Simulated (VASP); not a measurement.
Computed with PBE GGA with D3 dispersion (Becke-Johnson damping), VASP's PBE PAW potentials (set 64) (plane waves; VASP).

The input files of a VASP run:

File KPOINTS:
```
Automatic mesh
0
Gamma
5 5 1
0 0 0
```

**POSCAR**
```
WS2 on Ir
1
    5.4559600000     0.0000000000     0.0000000000
   -2.7279800000     4.7250000000     0.0000000000
    0.0000000000     0.0000000000    27.7049950000
Ir W S
16 3 6
Direct
  0.9978938026   0.9995268394   0.2799922938
  0.3333330000   0.1666670000   0.3584359537
  0.1695795291   0.3353122784   0.4377316549
  0.0018213549   0.0095239493   0.5183158428
  0.0000000000   0.5000000000   0.2812603362
  0.3347246183   0.6686153697   0.3595043190
  0.1646877216   0.8342662507   0.4377316549
  0.0000000000   0.5000000000   0.5162379528
  0.5004731606   0.9983669632   0.2799922938
  0.8338897514   0.1652753817   0.3595043190
  0.6657337493   0.3304204709   0.4377316549
  0.4904760507   0.9922974056   0.5183158428
  0.5016330368   0.5021061974   0.2799922938
  0.8313846303   0.6661102486   0.3595043190
  0.6666670000   0.8333330000   0.4391417300
  0.5077025944   0.4981786451   0.5183158428
  0.6678576533   0.1676174625   0.6584253693
  0.9997598092   0.8321423467   0.6584253693
  0.3323825375   0.5002401908   0.6584253693
  0.6636703827   0.4999822315   0.7149944974
  0.6629712042   0.4996733447   0.6004196986
  0.0000177685   0.1636881512   0.7149944974
  0.0003266553   0.1632978595   0.6004196986
  0.3363118488   0.8363296173   0.7149944974
  0.3367021405   0.8370287958   0.6004196986
```

**INCAR**
```
EDIFF  =  1E-6   # SCF stop (eV)
IVDW  =  12
LORBIT  =  11   # lm-projected
LVHAR  =  .True.
LREAL  =  Auto   # projection in real space or not
ALGO  =  Normal
LASPH  =  .True.   # aspherical one-centre terms
SYMPREC  =  1E-4
ISMEAR  =  1   # Methfessel-Paxton
LCHARG  =  .False.
NELM  =  100   # most electronic steps
LDIPOL  =  .True.
LWAVE  =  .False.
GGA  =  PE   # PBE
DIPOL  =  0.5 0.5 0.5
PREC  =  Normal
IDIPOL  =  3
ENCUT  =  350   # plane-wave cut-off (eV)
NELMIN  =  4
SIGMA  =  0.1   # width (eV)
SYSTEM  =  WS2 on Ir
LMAXMIX  =  6
```

POTCAR, in this order: Ir W S (PBE.64 set). Program: vasp_std. Read from the step before: WAVECAR.

Output of the run:

### OSZICAR
```
       N       E                     dE             d eps       ncg     rms          rms(c)
DAV:   1    -0.205829412029E+03   -0.20583E+03   -0.42413E-01  2344   0.341E+00    0.398E+00
DAV:   2    -0.249483301237E+03   -0.43654E+02   -0.64481E+01  2344   0.587E+01    0.581E+01
DAV:   3    -0.207074075471E+03    0.42409E+02   -0.52669E+01  2306   0.419E+01    0.129E+01
DAV:   4    -0.205822062681E+03    0.12520E+01   -0.72603E+00  1848   0.107E+01    0.448E+00
DAV:   5    -0.205629508558E+03    0.19255E+00   -0.11030E+00  1760   0.489E+00    0.876E-01
DAV:   6    -0.205645267526E+03   -0.15759E-01   -0.19716E-01  1648   0.188E+00    0.637E-01
DAV:   7    -0.205642696800E+03    0.25707E-02   -0.41345E-02  1576   0.115E+00    0.378E-01
DAV:   8    -0.205642615089E+03    0.81711E-04   -0.33845E-03  1640   0.287E-01    0.273E-01
DAV:   9    -0.205642681695E+03   -0.66606E-04   -0.12860E-03  1912   0.165E-01    0.228E-01
DAV:  10    -0.205642607609E+03    0.74087E-04   -0.11956E-03  1856   0.203E-01    0.187E-01
DAV:  11    -0.205642487732E+03    0.11988E-03   -0.61964E-04  1872   0.135E-01    0.113E-01
DAV:  12    -0.205642454360E+03    0.33372E-04   -0.11740E-04  1856   0.636E-02    0.105E-01
DAV:  13    -0.205642435946E+03    0.18415E-04   -0.23745E-05  1848   0.306E-02    0.972E-02
DAV:  14    -0.205642410694E+03    0.25251E-04   -0.23147E-05  1872   0.301E-02    0.802E-02
DAV:  15    -0.205642375774E+03    0.34921E-04   -0.19091E-05  1504   0.269E-02    0.623E-02
DAV:  16    -0.205642373246E+03    0.25278E-05   -0.10260E-05  1472   0.921E-03    0.588E-02
DAV:  17    -0.205642372728E+03    0.51822E-06   -0.71530E-07   776   0.418E-03
   1 F= -.21919591E+03 E0= -.21919698E+03  d E =0.318728E-02
```

File OUTCAR:
```
------------------------ aborting loop because EDIFF is reached ----------------------------------------
 Edisp (eV)  -13.55354
  FORCE on cell =-STRESS in cart. coord.  units (eV):
  Direction    XX          YY          ZZ          XY          YZ          ZX
  --------------------------------------------------------------------------------------
  Total     -13.55627   -13.55627    -0.67774     0.00000     0.00000    -0.00000
  in kB     -30.41023   -30.41023    -1.52034     0.00000     0.00000    -0.00000
  external pressure =      -20.78 kB  Pullay stress =        0.00 kB
  volume of cell :      714.22
      direct lattice vectors                 reciprocal lattice vectors
     5.455960000  0.000000000  0.000000000     0.183285801  0.105820106  0.000000000
    -2.727980000  4.725000000  0.000000000     0.000000000  0.211640212  0.000000000
     0.000000000  0.000000000 27.704995000     0.000000000  0.000000000  0.036094574
 POSITION                                       TOTAL-FORCE (eV/Angst)
 -----------------------------------------------------------------------------------
      2.71778      4.72276      7.75719         0.089536      0.064603      0.104477
      1.36399      0.78750      9.93047        -0.000000      0.000000      0.145938
      0.01049      1.58435     12.12735         0.146936      0.195030      0.182507
     -0.01604      0.04500     14.35994        -0.208882      0.143433     -0.024136
     -1.36399      2.36250      7.79232        -0.000000      0.000000     -0.127473
      0.00227      3.15921      9.96007        -0.022146     -0.050084     -0.147478
     -1.37733      3.94191     12.12735        -0.242370      0.029735      0.182507
     -1.36399      2.36250     14.30237        -0.000000      0.000000     -0.337979
      0.00704      4.71728      7.75719        -0.100716      0.045239      0.104477
      4.09880      0.78093      9.96007        -0.032301      0.044221     -0.147478
      2.73084      1.56124     12.12735         0.095433     -0.224766      0.182507
     -0.03095      4.68861     14.35994        -0.019776     -0.252614     -0.024136
      1.36715      2.37245      7.75719         0.011180     -0.109842      0.104477
      2.71887      3.14737      9.96007         0.054447      0.005863     -0.147478
      1.36399      3.93750     12.16642        -0.000000      0.000000     -0.270425
      1.41098      2.35389     14.35994         0.228658      0.109181     -0.024136
      3.18655      0.79199     18.24167        -0.013815     -0.016978     -0.256159
      3.18458      3.93187     18.24167        -0.007796      0.020453     -0.256159
      0.44882      2.36363     18.24167         0.021611     -0.003475     -0.256159
      2.25702      2.36242     19.80892         0.135296      0.002778      0.142998
      2.25405      2.36096     16.63462        -0.175487      0.000926      0.194437
     -0.44644      0.77343     19.80892        -0.070054      0.115781      0.142998
     -0.44369      0.77158     16.63462         0.086941     -0.152439      0.194437
     -0.44659      3.95166     19.80892        -0.065242     -0.118559      0.142998
     -0.44636      3.95496     16.63462         0.088546      0.151513      0.194437
 -----------------------------------------------------------------------------------
    total drift:                                0.000011      0.000016     -0.010106
  FREE ENERGIE OF THE ION-ELECTRON SYSTEM (eV)
  ---------------------------------------------------
  free  energy   TOTEN  =      -219.1959135468 eV

  energy  without entropy=     -219.1991008271  energy(sigma->0) =     -219.19697597

 total charge

# of ion       s       p       d       tot
------------------------------------------
    1        0.664   0.570   6.915   8.149
    2        0.672   0.741   6.956   8.369
    3        0.672   0.739   6.955   8.366
    4        0.652   0.649   7.011   8.312
    5        0.667   0.578   6.917   8.161
    6        0.671   0.742   6.960   8.373
    7        0.672   0.739   6.955   8.366
    8        0.650   0.591   7.030   8.271
    9        0.664   0.570   6.915   8.149
   10        0.671   0.742   6.960   8.373
   11        0.672   0.739   6.955   8.366
   12        0.652   0.649   7.011   8.312
   13        0.664   0.570   6.915   8.149
   14        0.671   0.742   6.960   8.373
   15        0.671   0.736   6.956   8.363
   16        0.652   0.649   7.011   8.312
   17        0.562   0.701   4.295   5.557
   18        0.562   0.701   4.295   5.557
   19        0.562   0.701   4.295   5.557
   20        1.359   2.362   0.000   3.721
   21        1.346   2.338   0.000   3.683
   22        1.359   2.362   0.000   3.721
   23        1.346   2.338   0.000   3.683
   24        1.359   2.362   0.000   3.721
   25        1.346   2.338   0.000   3.683
--------------------------------------------------
tot         20.434  26.947 124.265 171.646
```
(Selected blocks of OUTCAR.)

This is a single-point run at fixed geometry. Its electronic steps converged, but forces of up to 0.34 eV/Å remain, so the structure is not relaxed.

The cell is a stack of two materials strained to share one in-plane lattice.
